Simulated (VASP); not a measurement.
Output of a VASP run:

OSZICAR:
```
       N       E                     dE             d eps       ncg     rms          rms(c)
DAV:   1     0.975321962698E+03    0.97532E+03   -0.28771E+04  1610   0.304E+03
DAV:   2     0.113582487255E+03   -0.86174E+03   -0.83876E+03  1320   0.834E+02
DAV:   3    -0.545488750598E+02   -0.16813E+03   -0.16106E+03  1390   0.227E+02
DAV:   4    -0.665773521035E+02   -0.12028E+02   -0.11788E+02  1576   0.654E+01
DAV:   5    -0.668592223181E+02   -0.28187E+00   -0.28135E+00  1533   0.106E+01    0.253E+01
DAV:   6    -0.651650168451E+02    0.16942E+01   -0.71102E+00  1881   0.148E+01    0.790E+00
DAV:   7    -0.648770199559E+02    0.28800E+00   -0.84969E-01  1776   0.809E+00    0.544E+00
DAV:   8    -0.647865656242E+02    0.90454E-01   -0.18092E-01  1581   0.216E+00    0.464E-01
DAV:   9    -0.647850253524E+02    0.15403E-02   -0.20641E-02  1760   0.141E+00    0.237E-01
DAV:  10    -0.647847949519E+02    0.23040E-03   -0.23413E-03  1589   0.365E-01    0.903E-02
DAV:  11    -0.647847001137E+02    0.94838E-04   -0.39312E-04  1768   0.144E-01    0.201E-02
DAV:  12    -0.647847025549E+02   -0.24412E-05   -0.38220E-05  1492   0.554E-02    0.565E-03
DAV:  13    -0.647847023514E+02    0.20354E-06   -0.18357E-06  1104   0.725E-03
   1 F= -.64784702E+02 E0= -.64709968E+02  d E =-.149468E+00
```

### OUTCAR
```
------------------------ aborting loop because EDIFF is reached ----------------------------------------
  FORCE on cell =-STRESS in cart. coord.  units (eV):
  Direction    XX          YY          ZZ          XY          YZ          ZX
  --------------------------------------------------------------------------------------
  Total       -7.1854727     -4.7985865     -5.9325717      0.0000000      0.0000000      0.0000000
  in kB      -91.4277307    -61.0570657    -75.4858573      0.0000000      0.0000000      0.0000000
  external PRESSURE =     -75.9902179 kB  Pullay stress =       0.0000000 kB
  volume of cell :      125.92
      direct lattice vectors                 reciprocal lattice vectors
     5.579636000  0.000000000  0.000000000     0.179223161  0.000000000  0.000000000
     0.000000000  3.590472000  0.000000000     0.000000000  0.278514914  0.000000000
     0.000000000  0.000000000  6.285366000     0.000000000  0.000000000  0.159099725
 POSITION                                       TOTAL-FORCE (eV/Angst)
 -----------------------------------------------------------------------------------
      4.49914      2.69285      3.63797        -0.097878      0.000000      0.014683
      1.08050      0.89762      2.64740         0.097878     -0.000000     -0.014683
      3.87031      0.89762      0.49529         0.097878     -0.000000      0.014683
      1.70932      2.69285      5.79008        -0.097878      0.000000     -0.014683
      5.56719      2.69285      1.31653        -0.017769     -0.000000     -0.064419
      0.01244      0.89762      4.96883         0.017769     -0.000000      0.064419
      2.80226      0.89762      4.45922         0.017769     -0.000000     -0.064419
      2.77738      2.69285      1.82615        -0.017769     -0.000000      0.064419
 -----------------------------------------------------------------------------------
    total drift:                                0.000000     -0.000000     -0.000000
  FREE ENERGIE OF THE ION-ELECTRON SYSTEM (eV)
  ---------------------------------------------------
  free  energy   TOTEN  =       -64.7847023514 eV

  energy  without entropy=      -64.6352341459  energy(sigma->0) =      -64.70996825
```
(Selected blocks of OUTCAR.)

### POSCAR
```
GeIr
1
    5.5796360000     0.0000000000     0.0000000000
    0.0000000000     3.5904720000     0.0000000000
    0.0000000000     0.0000000000     6.2853660000
Ge Ir
4 4
Direct
  0.8063500000   0.7500000000   0.5788000000
  0.1936500000   0.2500000000   0.4212000000
  0.6936500000   0.2500000000   0.0788000000
  0.3063500000   0.7500000000   0.9212000000
  0.9977700000   0.7500000000   0.2094600000
  0.0022300000   0.2500000000   0.7905400000
  0.5022300000   0.2500000000   0.7094600000
  0.4977700000   0.7500000000   0.2905400000
```

Write an INCAR and KPOINTS that could have produced this output.

One answer among several that fit: the input of the run itself, LDA (Ceperley-Alder, Perdew-Zunger), plane waves, VASP's LDA PAW potentials (set 64).

### INCAR
```
! general
SYSTEM   =  GeIr
PREC     =  Accurate
ENCUT    =  300
LREAL    =  .False.
LASPH    =  .True.

! electronic loop
EDIFF    =  1E-6
NELM     =  100
ALGO     =  Normal
LMAXMIX  =  6

! smearing
ISMEAR   =  -1
SIGMA    =  0.1

! ions
ISIF     =  2

! output
LWAVE    =  .False.
LCHARG   =  .False.
```

**KPOINTS**
```
Automatic mesh
0
G
 3 5 3
```

POTCAR, in this order: Ge_d Ir (LDA.64 set). Program: vasp_std.

At this cut-off the stress carries a Pulay error, which pulls relaxed volumes low.

The structure comes from a computed database's GeIr entry; how it stands against other phases isn't given here. The cell was not relaxed at this level, and its volume differs by -5.9 % from the start's. The k-mesh is coarse (spacing up to 0.38 per Å, 2π included), so the numbers may not be converged in it.
